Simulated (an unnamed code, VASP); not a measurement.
# Zr9Ti26O70 in two plane-wave programs, part 2 of 2

One calculation is typed for both programs; each brings its own data sets. How far apart do they land? Of the first pair: The structure shown is frame 23 of the unnamed code's trajectory.

VASP 6.6.1 and the unnamed code.

So far. Step 4 (Comparison): The forces differ by 83 meV/Å r.m.s., which is 8.7 % of the r.m.s. force of 0.959 eV/Å (both taken over all components). Step 5 (unnamed code: dynamics, r2SCAN): This is the run of step 2 again, met here at its other cell.

## (6) VASP: single point, r2SCAN, pair 2

Level of this step: r2SCAN, no spin polarisation; plane waves and PAW (Ti_sv, Zr_sv, O) (VASP).

The same cell, functional, mesh and smearing now go to VASP, with its own data sets.

INCAR

```
SYSTEM = Zr9Ti26O70
PREC = Accurate
ENCUT = 580
EDIFF = 1E-06
NELM = 120
ISMEAR = -1
SIGMA = 0.078
LREAL = Auto
ALGO = Normal
METAGGA = R2SCAN
LASPH = .TRUE.
NBANDS = 493
LORBIT = 11
LWAVE = .FALSE.
LCHARG = .FALSE.
ISIF = 2
GGA_COMPAT = .FALSE.
EFERMI = MIDGAP
LMIXTAU = .TRUE.
```

POSCAR

```
Zr9Ti26O70
1.0
   11.0758100000      0.0000000000      0.0000000000
    0.0000000000     11.0758100000      0.0000000000
    0.0000000000      0.0000000000     11.0758100000
Ti Zr O
26 9 70
Direct
    0.1973309401      0.1815217126      0.6736663052
    0.6019785460      0.5928505455      0.7225656634
    0.7103949959      0.8671690829      0.7872200769
    0.3529944988      0.1766913661      0.4214138740
    0.4293139734      0.9945105595      0.6747407187
    0.3307026755      0.9366989863      0.1972135672
    0.5649880234      0.5586228005      0.3877549362
    0.5560947687      0.9301080463      0.3971899121
    0.2174739364      0.3974066005      0.2201554559
    0.6289201422      0.2613262597      0.2516565380
    0.4996835446      0.5292705454      0.0926343085
    0.7526221559      0.2486499859      0.6206318093
    0.8681261235      0.3544842319      0.3841524909
    0.7964203070      0.7250304944      0.2413277223
    0.4569056349      0.3086907414      0.6931231215
    0.1884918575      0.3772997189      0.9194722553
    0.0448183925      0.7368580718      0.6027279269
    0.8470712300      0.5588033742      0.9586025762
    0.2091494888      0.9235351636      0.8161299264
    0.7137536668      0.0187616075      0.1151608776
    0.8610205484      0.9681188103      0.4996203438
    0.2883581427      0.4774549220      0.5178131441
    0.0318261147      0.9924511164      0.0734212667
    0.3690113861      0.6262837662      0.8031557060
    0.0151492306      0.4249802046      0.6751289522
    0.1216073587      0.7747695202      0.2830312185
    0.4248718604      0.1519798552      0.9967307131
    0.3239853338      0.7628967994      0.4950337718
    0.1547516615      0.6976735787      0.9903474328
    0.5374685915      0.8071824995      0.0589302272
[... 69 atom lines left out ...]
    0.4906458309      0.7126431385      0.7225837207
    0.0246753962      0.2882768845      0.3635400029
    0.2922765920      0.9135584666      0.6332448823
    0.0318351434      0.2541484551      0.6764742263
    0.5590832634      0.2529656973      0.0969590486
    0.3579422182      0.8393697617      0.0742880205
```

KPOINTS

```
Automatic mesh
0
Gamma
1 1 1
0 0 0
```

Potentials, in the order of the species: Ti_sv, Zr_sv and O (PBE family, release 64).

Run with:

```
$ export OMP_NUM_THREADS=3
$ mpirun -np 1 vasp_gam
```

Log:

```text
[banner, memory and clock lines left out]
running    1 mpi-ranks, on    1 nodes
[...]
Offloading initialized ...    1 GPUs detected
[...]
[... a notice as in an earlier step ...]

 LDA part: xc-table for (None), standard interpolation
 POSCAR, INCAR and KPOINTS ok, starting setup
[...]
entering main loop
       N       E                     dE             d eps       ncg     rms          rms(c)
DAV:   1     0.169149291264E+05    0.16915E+05   -0.50575E+05   986   0.227E+03
DAV:   2     0.240816303499E+04   -0.14507E+05   -0.13962E+05   986   0.694E+02
DAV:   3    -0.133473727133E+04   -0.37429E+04   -0.35518E+04  1194   0.304E+02
DAV:   4    -0.180725577234E+04   -0.47252E+03   -0.47044E+03  1388   0.114E+02
[...]
DAV:  20    -0.129403842004E+04   -0.17917E-05   -0.23003E-06   716   0.381E-03    0.416E-03
DAV:  21    -0.129403842145E+04   -0.14156E-05   -0.29137E-06   748   0.326E-03    0.148E-03
DAV:  22    -0.129403842190E+04   -0.44738E-06   -0.54164E-07   604   0.168E-03
   1 F= -.12940384E+04 E0= -.12940384E+04  d E =-.664023E-05
```

OUTCAR, selected parts (step 6):

```text
  FREE ENERGIE OF THE ION-ELECTRON SYSTEM (eV)
  ---------------------------------------------------
  free  energy   TOTEN  =     -1294.0384218994 eV

  energy  without entropy=    -1294.0384152592  energy(sigma->0) =    -1294.03841858

[... 1 part as in an earlier step ...]

[... 1 further part left out ...]
[key lines of the parts left out:]
E-fermi :   4.1910
```

The run ends at a pressure of -2.54 GPa, with forces up to 4.3 eV/Å.

## (7) Differences

Forces on 10 of the 105 atoms, those with the largest forces and the largest differences (eV/Å; atoms numbered as in POSCAR):

```
atom        unnamed x, y, z           VASP x, y, z
 Ti6   0.020, -0.024, 2.381  -0.118, -0.031, 2.606
Ti13  1.812, -3.028, -1.580  1.897, -3.121, -1.624
Ti14   0.043, 0.134, -3.780  -0.010, 0.129, -3.890
Ti15   -2.050, 0.051, 1.395   -2.272, 0.119, 1.446
Ti22  -2.810, 2.383, -1.856  -2.902, 2.571, -1.859
Zr29  1.285, -0.219, -2.903  1.340, -0.193, -2.958
Zr32    2.750, 1.209, 1.846    2.832, 1.197, 1.872
 O53   -0.594, 3.272, 0.704   -0.579, 3.500, 0.753
 O78  -0.644, 1.422, -2.317  -0.656, 1.471, -2.367
 O82  0.880, -1.432, -0.301  0.997, -1.656, -0.296
```

The forces differ by 72 meV/Å r.m.s., which is 7.5 % of the r.m.s. force of 0.966 eV/Å (both taken over all components).

## (8) the unnamed code: dynamics, r2SCAN

One frame of this run of dynamics is then solved in both programs, so the motion causes no difference.

The structure compared here is frame 68 of the unnamed code's trajectory.

This is the run of step 2 again, met here at its other cell.

## (9) VASP: single point, r2SCAN, pair 3

The same cell, functional, mesh and smearing now go to VASP, with its own data sets.

INCAR is that of step 6.

POSCAR

```
Zr9Ti26O70
1.0
   11.0758100000      0.0000000000      0.0000000000
    0.0000000000     11.0758100000      0.0000000000
    0.0000000000      0.0000000000     11.0758100000
Ti Zr O
26 9 70
Direct
    0.1879772224      0.1797250043      0.6683845245
    0.6132553736      0.6019785460      0.7200376316
    0.7084267426      0.8667898781      0.7802047886
    0.3693454474      0.1615954048      0.4213326159
    0.4329073901      0.0028891792      0.6805461632
    0.3407245159      0.9374573959      0.1931777450
    0.5700621444      0.5598145869      0.3869423546
    0.5571962683      0.9405903496      0.4041961717
    0.2274777195      0.3945715934      0.2179073133
    0.6306987931      0.2546360040      0.2574800398
    0.4961262427      0.5321777820      0.0883276257
    0.7579581087      0.2559541921      0.6121448454
    0.8731460724      0.3414106959      0.3854255355
    0.7970432862      0.7231886426      0.2309537632
    0.4464865324      0.3047903494      0.6906041183
    0.1891419228      0.3768392560      0.9225058935
    0.0492605056      0.7283079071      0.6049580121
    0.8469628858      0.5566094037      0.9643809347
    0.2102058450      0.9192736242      0.8123288500
    0.7105304262      0.0163960920      0.1138246322
    0.8543573788      0.9665297617      0.4985098155
    0.2792301421      0.4880997417      0.5120979865
    0.0238537859      0.9958729881      0.0691236126
    0.3667722722      0.6269248028      0.8033001650
    0.0120704490      0.4182448056      0.6751289522
    0.1237742431      0.7910392107      0.2806837604
    0.4244745982      0.1589951435      0.9967216845
    0.3210148964      0.7675736583      0.4933002643
    0.1541647970      0.6823880150      0.9787455726
    0.5410439507      0.8034536526      0.0584336495
[... 69 atom lines left out ...]
    0.4815720024      0.7141960723      0.7442345075
    0.0117102045      0.2852793611      0.3571386653
    0.2990481057      0.9027059872      0.6509501337
    0.0330359585      0.2371203551      0.6885184921
    0.5543251464      0.2454899461      0.0950088526
    0.3654631129      0.8512063678      0.0519871684
```

KPOINTS is that of step 6.

Log:

```text
[... set-up lines as in an earlier step ...]
 entering main loop
       N       E                     dE             d eps       ncg     rms          rms(c)
DAV:   1     0.169391822779E+05    0.16939E+05   -0.50559E+05   986   0.227E+03
DAV:   2     0.242396940601E+04   -0.14515E+05   -0.13981E+05   986   0.694E+02
DAV:   3    -0.135169875275E+04   -0.37757E+04   -0.35742E+04  1218   0.305E+02
DAV:   4    -0.180608725468E+04   -0.45439E+03   -0.45287E+03  1396   0.113E+02
[...]
DAV:  19    -0.129377568995E+04   -0.40356E-05   -0.19672E-05  1276   0.870E-03    0.608E-03
DAV:  20    -0.129377569167E+04   -0.17255E-05   -0.19098E-06   660   0.374E-03    0.385E-03
DAV:  21    -0.129377569263E+04   -0.96429E-06   -0.25422E-06   732   0.303E-03
   1 F= -.12937757E+04 E0= -.12937757E+04  d E =-.104207E-05
```

From OUTCAR (step 9):

```text
  Total       -1.9378196      6.6972740    -18.6675412     -2.6336531    -10.6260683    -13.5102547
  in kB       -2.2850591      7.8973640    -22.0125933     -3.1055795    -12.5301623    -15.9311684
  external PRESSURE =      -5.4667628 kB  Pullay stress =       0.0000000 kB

 POSITION                                       TOTAL-FORCE (eV/Angst)
 -----------------------------------------------------------------------------------
      2.08200      1.99060      7.40290        -0.796816      1.538469      1.430605
      6.79230      6.66740      7.97500        -1.248206     -1.318648      0.074776
      7.84640      9.60040      8.64140         0.347170     -1.596247      1.225939
      4.09080      1.78980      4.66660        -1.799938      1.543156      0.433508
      4.79480      0.03200      7.53760        -0.672770     -1.502616      1.303436
      3.77380     10.38310      2.13960        -0.868488     -0.849110      0.187396
[...]
8.87870      6.73170      1.25760         0.346095      0.053292     -0.264805
      7.40090      8.72510     10.14290        -0.232076      0.111981      0.208284
      6.29080      4.99130      3.13870         0.581761     -2.837385     -1.563914
      3.22780      8.85650      3.47130         1.370402      0.676319     -0.201553
      9.56610      5.63710      4.71170         0.745404     -1.753708     -1.877940
      5.52780      8.89580      5.20260        -0.008901      1.335580      0.207872
      0.33540      1.58020      1.93650         0.213924     -1.586259      0.146575
[...]
-----------------------------------------------------------------------------------
    total drift:                               -0.033197      0.006762      0.004458

  FREE ENERGIE OF THE ION-ELECTRON SYSTEM (eV)
  ---------------------------------------------------
  free  energy   TOTEN  =     -1293.7756926348 eV

  energy  without entropy=    -1293.7756915928  energy(sigma->0) =    -1293.77569211

[... 1 part as in an earlier step ...]

[... 2 further parts left out ...]
[key lines of the parts left out:]
E-fermi :   4.1995
```

The run ends at a pressure of -0.55 GPa, with forces up to 5.2 eV/Å.

## (10) Side by side

Forces on 8 of the 105 atoms, those with the largest forces and the largest differences (eV/Å; atoms numbered as in POSCAR):

| atom | unnamed code x, y, z | VASP x, y, z |
| --- | --- | --- |
| Ti7 | 1.856, 2.176, 1.343 | 2.048, 2.403, 1.507 |
| Ti13 | -3.703, 3.253, 0.400 | -3.897, 3.354, 0.442 |
| Ti15 | 1.231, 2.841, -0.070 | 1.150, 2.927, 0.022 |
| Ti18 | -3.230, -0.220, 0.045 | -3.346, -0.227, -0.072 |
| Zr29 | -1.528, 2.649, 2.106 | -1.586, 2.726, 2.168 |
| O51 | 0.576, -2.543, -1.297 | 0.582, -2.837, -1.564 |
| O80 | -2.905, 0.969, 1.486 | -3.127, 1.019, 1.561 |
| O101 | 1.697, -1.101, -0.231 | 1.983, -1.223, -0.295 |

The forces differ by 84 meV/Å r.m.s., which is 8.2 % of the r.m.s. force of 1.022 eV/Å (both taken over all components).

## (11) Summary of results

| Item | Value |
| --- | --- |
| r.m.s. force difference (single point, r2SCAN, pair 1) | 8.7 % of the r.m.s. force |
| r.m.s. force difference (single point, r2SCAN, pair 2) | 7.5 % of the r.m.s. force |
| r.m.s. force difference (single point, r2SCAN, pair 3) | 8.2 % of the r.m.s. force |

**Reading.** The r.m.s. force difference is 8.7 % of the r.m.s. force (single point, r2SCAN, pair 1), beyond the 3 % picked in this series as the mark of a large difference. What causes the difference of the single point, r2SCAN, pair 1 pair stays open here. What causes the difference of the single point, r2SCAN, pair 2 pair stays open here. What causes the difference of the single point, r2SCAN, pair 3 pair stays open here. Such differences can come from data sets, numerical settings and the points named under the comparisons, not from the functional's error against experiment.

[Lines on the potential files, build, host, timing and source positions are cut from VASP's logs without a mark.]

[Logs are printed without paths, hosts, clocks, repeated set-up lines and the standing remarks that a program may print on its own settings, such as how far it seeks lower states.]

[Hosts, paths, dates, database ids (printed as entryN), source tags and the programs' standing remarks are cut or masked in the printed files.]

[VASP runs that did not converge can be left out without a line of their own.]
